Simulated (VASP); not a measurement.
# Li2GeS3 in VASP: further runs, part 2 of 2

VASP 6.6.1.

**3. Single point, PBE+D3(BJ)**

File INCAR:

```
ALGO = Normal
EDIFF = 1E-6
ENCUT = 520
GGA = PE
ISIF = 2
ISMEAR = -1
ISYM = 0
IVDW = 12
LASPH = T
LCHARG = F
LREAL = Auto
LWAVE = F
NBANDS = 94
NELM = 80
PREC = Accurate
SIGMA = 0.1551
```

File KPOINTS:

```
Automatic mesh
0
Gamma
  1 1 1
  0.25 0.25 0.25
```

File POSCAR:

```
Li2GeS3
1.0
    8.1492130000      0.2608840000     -0.3825630000
    0.2608840000      8.1074400000     -0.0781450000
   -0.3825630000     -0.0781450000      8.2274370000
Ge S Li
4 12 8
Direct
    0.4402748268      0.4597167759      0.5107919302
    0.1888066495      0.2651161305      0.2358021020
    0.8842647840      0.4199961162      0.3306653804
    0.4392452726      0.3822911673      0.8495331089
    0.6154119164      0.4229416007      0.0926709740
    0.1178232098      0.3422814870      0.5383301492
    0.9772148376      0.6837837484      0.2359770754
    0.7660795581      1.0456665077      0.6876623064
    0.1782181919      0.3649476552      0.9013051720
    0.5038821797      0.0565390941      0.8022792427
    0.2717822434      0.6409873447      0.2366635912
    0.7520369358      0.3717924740      0.5403106981
    1.1560277593      0.0775371922      0.4872260452
    0.8241449513      0.8673328339      0.9133424041
    0.6419835081      0.9289131503      0.2928639934
    0.4566717184      0.6519529915      0.6849204156
    0.6049093482      0.7113643408      0.1157448549
    0.5826295236      0.8417491575      0.5586347226
    0.0056394296      0.6373602082     -0.0514059299
   -0.1059719031      0.0253482520      0.2476045590
    0.6095027493      0.1199108704      0.1231262707
    0.5336387088      1.1547729988      0.4948186369
    0.7710682852      0.5521505864      0.8903081244
    0.2037128323      1.0249285728      0.8790623417
```

Potentials or basis: VASP PAW PBE potentials, release 64 (Ge_d, S, Li_sv).

Started as:

```console
cat potpaw_PBE.64/Ge_d/POTCAR potpaw_PBE.64/S/POTCAR potpaw_PBE.64/Li_sv/POTCAR > POTCAR
mpirun -np 1 vasp_std > vasp.out
```

It took 68 s on 1 thread of Intel Xeon 6975P-C (Granite Rapids), shared host; peak memory 0.53 GiB.

The run converged. Its results:

| Item | Value |
| --- | --- |
| Free energy | -95.7425 eV |
| Largest force | 2.707 eV/Å |
| Dispersion energy per atom | -0.222 eV |

Forces on the atoms (eV/Å):
```
Ge  -0.520 -1.505 -1.826
Ge   0.140  0.677  0.453
Ge   0.781 -0.583 -1.463
Ge   0.301 -0.860 -0.453
S    0.435  0.079 -0.346
S    1.231 -1.175 -0.750
S    1.218  0.025  0.203
S   -0.098 -0.890  2.062
S   -1.082 -0.496  0.723
S   -0.107  0.814 -0.191
S   -1.443 -0.252  0.316
S   -1.159  0.265  1.099
S   -0.535  1.402  0.053
S    0.932  0.094 -0.421
S   -0.469 -0.259  0.993
S   -0.259  2.017  1.786
Li  -0.252  0.406  0.079
Li   0.404  0.259 -0.403
Li   1.881  0.219  0.327
Li   0.404 -0.577  0.389
Li  -0.431  0.713 -1.229
Li  -0.057 -0.318 -0.301
Li  -1.235 -0.430 -0.649
Li  -0.078  0.374 -0.450
```

Levels at points of the mesh, in eV from the Fermi level:
```tsv
k point	band 72	band 73	band 74	band 75	band 76	band 77	band 78	band 79	band 80	band 81
(0.25, 0.25, 0.25)	-1.06	-0.94	-0.68	-0.54	-0.15	0.21	0.34	0.87	1.13	1.29
```

Caveat: the k points lie up to 0.78 Å⁻¹ apart; the atoms stand as in a frame of molecular dynamics.

**4. Single point, PBE+D3(BJ)**

File INCAR:

```
SYSTEM = Li2GeS3
PREC = Accurate ; ENCUT = 520
EDIFF = 1E-6 ; ISMEAR = -1
SIGMA = 0.1551 ; LREAL = Auto
LASPH = .TRUE. ; NELM = 80
ALGO = Normal ; ISIF = 2
LWAVE = .FALSE. ; LCHARG = .FALSE.
GGA = PE ; IVDW = 12
NBANDS = 94 ; ISYM = 0
```

KPOINTS is that of step 3.

File POSCAR:

```
Li2GeS3
1.0
    8.1492130000      0.2608840000     -0.3825630000
    0.2608840000      8.1074400000     -0.0781450000
   -0.3825630000     -0.0781450000      8.2274370000
Ge S Li
4 12 8
Direct
    0.3847344892      0.4815521516      0.4384573316
    0.1726926182      0.2609143975      0.2711953871
    0.9254478326      0.4243023787      0.3492815817
    0.4172537591      0.3872482148      0.8057904742
    0.5799641887      0.4061482818      0.0814409515
    0.1738194697      0.3111938412      0.5565054027
    0.9554270623      0.6891255500      0.2131765651
    0.7597699663      1.0686261940      0.7662496439
    0.1771738626      0.3107876845      0.9172478219
    0.5279257740      0.0441147508      0.7922078547
    0.1928130162      0.5692030252      0.2521108939
    0.7385569230      0.3892228389      0.5089192869
    1.1482393141      0.0398505608      0.5088655190
    0.9093201184      0.8846637908      0.9831425369
    0.6340337333      0.8918990649      0.2940355909
    0.4188606658      0.6675643047      0.7202072049
    0.6423607877      0.7258700816      0.0186420859
    0.7080553434      0.6534302644      0.5069290818
    0.1754774452      0.6101123207     -0.0612797880
   -0.0972785017      0.0013271503      0.3614228288
    0.5810600563      0.0903781908      0.0680917620
    0.4751937963      1.0681265029      0.4411157825
    0.8076640518      0.3595529696      0.8100679044
   -0.0286632536      1.1258440649      0.9545898175
```

Started as:

```console
cat potpaw_PBE.64/Ge_d/POTCAR potpaw_PBE.64/S/POTCAR potpaw_PBE.64/Li_sv/POTCAR > POTCAR
mpirun -np 1 vasp_std > vasp.out
```

Run time: 65 s. Hardware: 1 thread of Intel Xeon 6975P-C (Granite Rapids), shared host; peak memory 0.52 GiB.

The run converged. Its results:

- Free energy: -96.6276 eV
- Largest force: 2.445 eV/Å
- Dispersion energy per atom: -0.219 eV

Forces on the atoms (eV/Å):
```
Ge   1.739 -0.249  1.701
Ge   0.634 -0.984 -1.772
Ge  -0.346 -0.173 -0.846
Ge   0.985 -0.494  1.109
S    0.459 -0.091 -1.125
S   -0.666 -0.593  0.465
S   -0.842  0.563  0.684
S    1.730 -0.382 -0.513
S   -0.772  0.422  0.219
S   -1.609 -0.280 -0.345
S    0.179  1.350 -1.818
S   -0.815 -0.897  1.190
S    0.744  0.983  0.378
S   -0.516 -1.374 -0.356
S   -0.031 -0.277  0.031
S   -0.336 -0.373 -0.178
Li  -0.089 -0.120  0.300
Li  -0.540  1.667 -0.175
Li  -0.050  0.209  0.011
Li  -0.705 -0.358 -0.295
Li   0.130  0.317  0.614
Li  -0.202 -0.238  0.386
Li  -0.126  0.375  0.007
Li   1.045  0.997  0.330
```

Levels at points of the mesh, in eV from the Fermi level:
```csv
k point,band 72,band 73,band 74,band 75,band 76,band 77,band 78,band 79,band 80,band 81
"(0.25, 0.25, 0.25)",-1.21,-1.08,-0.93,-0.84,-0.21,0.26,0.45,0.81,1.19,1.83
```

Caveat: the k points lie up to 0.78 Å⁻¹ apart; the atoms stand as in a frame of molecular dynamics.

**5. Single point, PBE+D3(BJ)**

File INCAR:

```
SYSTEM = Li2GeS3
PREC = Accurate
ENCUT = 520
EDIFF = 1E-6
ISMEAR = -1
SIGMA = 0.112
LREAL = Auto
LASPH = .True.
NELM = 100
ALGO = Normal
ISIF = 2
LWAVE = .False.
LCHARG = .False.
GGA = PE
IVDW = 12
NBANDS = 94
ISYM = 0
```

KPOINTS is that of step 4.

File POSCAR:

```
Li2GeS3
1.0
    8.1492130000      0.2608840000     -0.3825630000
    0.2608840000      8.1074400000     -0.0781450000
   -0.3825630000     -0.0781450000      8.2274370000
Ge S Li
4 12 8
Direct
    0.3915139520      0.4561984229      0.4557561945
    0.1820880370      0.2685590440      0.2701540823
    0.9138794348      0.4243563177      0.3470459613
    0.4276596284      0.3710355955      0.8397771173
    0.5867076589      0.3916736051      0.0783401898
    0.1512310169      0.2921510791      0.5840693204
    0.9704971986      0.6912333852      0.2534696714
    0.7797982496      0.0633428502      0.7405111561
    0.1364590515      0.3563984945      0.9519021470
    0.5143550231      0.0331855172      0.7405922990
    0.1951928146      0.5964336460      0.2196260945
    0.7327615130      0.3856976452      0.5500322622
    0.1646037012      0.0455197340      0.5192268777
    0.8542466422      0.9078129685      0.9582884928
    0.6231493457      0.9046069643      0.2970680170
    0.3797787841      0.6489927942      0.6868046334
    0.6582153119      0.6782974905     -0.0235837258
    0.6663047430      0.7805158382      0.5425756468
    0.1644708083      0.6445953759      0.8765517562
    0.8915762708     -0.0228556772      0.3335588028
    0.5010313128      0.1246817311      0.0362877645
    0.4976233400     -0.0091118843      0.4832287661
    0.8808063334      0.4208403720      0.8571161936
    1.0681921853      0.1127500854      1.0394113820
```

Started as:

```console
cat potpaw_PBE.64/Ge_d/POTCAR potpaw_PBE.64/S/POTCAR potpaw_PBE.64/Li_sv/POTCAR > POTCAR
mpirun -np 1 vasp_std > vasp.out
```

Run time: 68 s. Hardware: 1 thread of Intel Xeon 6975P-C (Granite Rapids), shared host; peak memory 0.51 GiB.

Results (log left out):

```yaml
Free_energy: -96.8704 eV
Largest_force: 2.341 eV/Å
Dispersion_energy_per_atom: -0.220 eV
```

Forces on the atoms (eV/Å):
```
Ge   0.630  0.341  0.297
Ge   0.575  0.519  0.190
Ge  -1.582 -0.563  0.740
Ge  -0.607  0.063 -0.877
S    1.156  0.740  0.201
S    0.277  0.455 -0.393
S   -1.667  0.404  0.335
S   -0.919 -0.784  1.144
S    0.307 -0.510 -0.569
S    1.311  0.180  0.850
S    2.031 -0.132  0.397
S    0.394  0.962 -0.344
S   -0.342  0.062 -0.270
S    0.761  0.197 -0.758
S    0.524 -0.691 -1.474
S    0.000 -0.181 -0.031
Li  -0.337  0.382  0.583
Li   0.364 -0.815  0.412
Li  -0.027  0.103  0.128
Li  -0.068  0.088  0.178
Li   0.587 -0.848  0.568
Li  -1.922  1.338  0.003
Li  -0.837 -0.591 -0.531
Li  -0.609 -0.717 -0.780
```

Levels at points of the mesh, in eV from the Fermi level:
| k point | band 72 | band 73 | band 74 | band 75 | band 76 | band 77 | band 78 | band 79 | band 80 | band 81 |
| --- | --- | --- | --- | --- | --- | --- | --- | --- | --- | --- |
| (0.25, 0.25, 0.25) | -1.12 | -1.10 | -0.89 | -0.55 | -0.28 | 0.27 | 1.06 | 1.19 | 1.48 | 1.65 |

Caveat: the k points lie up to 0.78 Å⁻¹ apart; the atoms stand as in a frame of molecular dynamics.

**6. The runs side by side**

| cell | smearing | largest force (eV/Å) |
| --- | --- | --- |
| as given, atomic positions A | fermi-dirac 0.1551 eV | 2.23 |
| as given, atomic positions B | fermi-dirac 0.1551 eV | 2.71 |
| as given, atomic positions C | fermi-dirac 0.1551 eV | 2.45 |
| as given, atomic positions D | fermi-dirac 0.112 eV | 2.34 |

Alike in all rows: task single point; level PBE+D3(BJ); potentials or basis VASP PAW PBE potentials, release 64 (Ge_d, S, Li_sv); no spin polarisation; k mesh 1 × 1 × 1, shifted; cutoff (eV) 520.

Caveats: all runs use coarse meshes; the atoms stand as in a frame of molecular dynamics.

Total energies depend on the potentials used, so only differences within one code and one set of settings carry meaning.
